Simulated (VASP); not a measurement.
These are PBEsol GGA, VASP's PBE PAW potentials (set 64) (plane waves; VASP) values and carry that method's errors.

A VASP calculation is set up with these files.

KPOINTS:
```
Automatic mesh
0
Gamma
7 7 7
0 0 0
```

### POSCAR
```
Ag2O3
1
    0.0000000000     6.4156260003     1.8410738884
    5.2220500194     0.0000000000     1.8410738884
    5.2220500194     6.4156260003     0.0000000000
Ag O
4 6
Direct
  0.7206966679   0.1275304689   0.6377883774
  0.2060199592   0.8547071776   0.3929949955
  0.7360155142   0.6122116226   0.1224695311
  0.7037221323   0.8570050045   0.3952928224
  0.3470923409   0.9657130691   0.5006911227
  0.9737121517   0.3132830183   0.2060345714
  0.0634965327   0.7493088773   0.2842869309
  0.7430297414   0.0439654286   0.9367169817
  0.4384865892   0.4092385573   0.5764832242
  0.6742083707   0.6735167758   0.8407614427
```

**INCAR**
```
SYSTEM = Ag2O3
PREC = Accurate
ENCUT = 520
EDIFF = 1E-7
NELM = 100
ALGO = Normal
LREAL = .FALSE.
LASPH = .TRUE.
ISMEAR = 0
SIGMA = 0.01
GGA = PS
LMAXMIX = 4
LWAVE = .FALSE.
LCHARG = .FALSE.
LCALCPOL = .TRUE.
DIPOL = 0.123 0.137 0.151
ISIF = 2
```

POTCAR, in this order: Ag O (PBE.64 set). Program: vasp_std.

What VASP printed:

### OSZICAR
```
       N       E                     dE             d eps       ncg     rms          rms(c)
DAV:   1     0.645126484760E+03    0.64513E+03   -0.43288E+04  9600   0.166E+03
DAV:   2    -0.100696142633E+02   -0.65520E+03   -0.62098E+03 10576   0.400E+02
DAV:   3    -0.577575780900E+02   -0.47688E+02   -0.46671E+02 10856   0.112E+02
DAV:   4    -0.584635089540E+02   -0.70593E+00   -0.70457E+00 10672   0.145E+01
DAV:   5    -0.584741902760E+02   -0.10681E-01   -0.10677E-01 10848   0.164E+00    0.392E+01
DAV:   6    -0.463628822336E+02    0.12111E+02   -0.83087E+01 11208   0.787E+01    0.331E+01
DAV:   7    -0.434233510506E+02    0.29395E+01   -0.14278E+01 10168   0.339E+01    0.151E+01
DAV:   8    -0.435730624023E+02   -0.14971E+00   -0.52419E+00 10840   0.127E+01    0.698E+00
DAV:   9    -0.433969564639E+02    0.17611E+00   -0.38692E-01 15056   0.647E+00    0.338E+00
DAV:  10    -0.433358435187E+02    0.61113E-01   -0.13674E-01 11912   0.287E+00    0.161E+00
DAV:  11    -0.433283874546E+02    0.74561E-02   -0.86946E-02 10912   0.161E+00    0.646E-01
DAV:  12    -0.433249182780E+02    0.34692E-02   -0.94310E-03 12064   0.705E-01    0.227E-01
DAV:  13    -0.433250084034E+02   -0.90125E-04   -0.44574E-03 10424   0.379E-01    0.107E-01
DAV:  14    -0.433249175381E+02    0.90865E-04   -0.31755E-04 10944   0.127E-01    0.433E-02
DAV:  15    -0.433249082485E+02    0.92896E-05   -0.66071E-05 10672   0.558E-02    0.157E-02
DAV:  16    -0.433249079573E+02    0.29120E-06   -0.17236E-05 10720   0.247E-02    0.712E-03
DAV:  17    -0.433249079235E+02    0.33833E-07   -0.15509E-06 11112   0.981E-03    0.360E-03
DAV:  18    -0.433249078457E+02    0.77771E-07   -0.34748E-07  8520   0.361E-03
   1 F= -.43324908E+02 E0= -.43324847E+02  d E =-.121563E-03
```

File OUTCAR:
```
------------------------ aborting loop because EDIFF is reached ----------------------------------------
  FORCE on cell =-STRESS in cart. coord.  units (eV):
  Direction    XX          YY          ZZ          XY          YZ          ZX
  --------------------------------------------------------------------------------------
  Total        6.2468385      0.8397756      0.3444015      0.0000000     -5.3919821      0.0000000
  in kB       81.1315137     10.9066800      4.4729531      0.0000000    -70.0289703      0.0000000
  external PRESSURE =      32.1703823 kB  Pullay stress =       0.0000000 kB
  volume of cell :      123.36
      direct lattice vectors                 reciprocal lattice vectors
     0.000000000  6.415626000  1.841073888    -0.095747838  0.077934718  0.271580626
     5.222050019  0.000000000  1.841073888     0.095747838 -0.077934718  0.271580626
     5.222050019  6.415626000  0.000000000     0.095747838  0.077934718 -0.271580626
 POSITION                                       TOTAL-FORCE (eV/Angst)
 -----------------------------------------------------------------------------------
      3.99653      8.71553      1.56165         2.295556      0.794575      0.518153
      6.51556      3.84306      1.95288         0.060311     -0.018946     -0.056816
      3.83654      5.50772      2.48219        -2.295556      0.794575      0.518153
      6.53956      7.05087      2.87341        -0.060311     -0.018946     -0.056816
      7.65764      5.43906      2.41697        -0.150677     -0.194686     -0.172154
      2.71190      7.56881      2.36945        -0.813178     -1.704927      0.250228
      5.39749      2.23125      1.49643         0.150677     -0.194686     -0.172154
      5.12117     10.77663      1.44892         0.813178     -1.704927      0.250228
      5.14749      6.51167      1.56072         1.145693      1.123984     -0.539411
      7.90764      9.71948      2.48126        -1.145693      1.123984     -0.539411
 -----------------------------------------------------------------------------------
    total drift:                                0.000014     -0.000099     -0.000224
  FREE ENERGIE OF THE ION-ELECTRON SYSTEM (eV)
  ---------------------------------------------------
  free  energy   TOTEN  =       -43.3249078457 eV

  energy  without entropy=      -43.3247862825  energy(sigma->0) =      -43.32484706
```
(Selected blocks of OUTCAR.)

OUTCAR:
```
 val. band max:        4.5706028405   @ k =  -0.4286   0.1429   0.2857

 cond. band min:       4.5762353367   @ k =  -0.2857   0.2857   0.2857


 Fermi energy:         4.5734190480

 k-point     1 :       0.0000    0.0000    0.0000
  band No.  band energies     occupation
      1     -14.1208      2.00000
      2     -13.3125      2.00000
      3     -13.0483      2.00000
      4     -13.0196      2.00000
      5     -12.8690      2.00000
      6     -12.8327      2.00000
      7      -2.6628      2.00000
      8      -2.6403      2.00000
      9      -2.4401      2.00000
     10      -1.7453      2.00000
     11      -1.4066      2.00000
     12      -1.2503      2.00000
     13      -1.2081      2.00000
     14      -1.1629      2.00000
     15      -0.9421      2.00000
     16      -0.6358      2.00000
     17      -0.4566      2.00000
     18      -0.1533      2.00000
     19       0.2860      2.00000
     20       0.2928      2.00000
     21       0.4666      2.00000
     22       0.4889      2.00000
     23       0.6870      2.00000
     24       0.7580      2.00000
     25       0.8471      2.00000
     26       0.9285      2.00000
     27       1.1663      2.00000
     28       1.6113      2.00000
     29       1.7934      2.00000
     30       1.9847      2.00000
     31       2.3234      2.00000
     32       2.4276      2.00000
     33       2.8540      2.00000
     34       3.0776      2.00000
     35       3.1305      2.00000
     36       3.4761      2.00000
     37       3.5966      2.00000
     38       4.0941      2.00000
     39       4.1690      2.00000
     40       4.4252      2.00000
     41       5.0864      0.00000
     42       5.6503      0.00000
     43       5.7210      0.00000
     44       5.9196      0.00000
     45       7.8455      0.00000
     46      11.2664      0.00000
     47      12.2388      0.00000
     48      12.4596      0.00000

 k-point     2 :       0.1429    0.0000    0.0000
  band No.  band energies     occupation
...
```

The structure comes from a computed database's Ag2O3 entry (Fdd2); how it stands against other phases isn't given here. It was relaxed first, and its atoms were then displaced along a path towards a centrosymmetric arrangement. The geometry above is such a displaced point, not a relaxed structure, hence the large forces. The displaced cell has space group Cc. VASP skipped the polarization that LCALCPOL asks for, since it didn't find the system insulating.
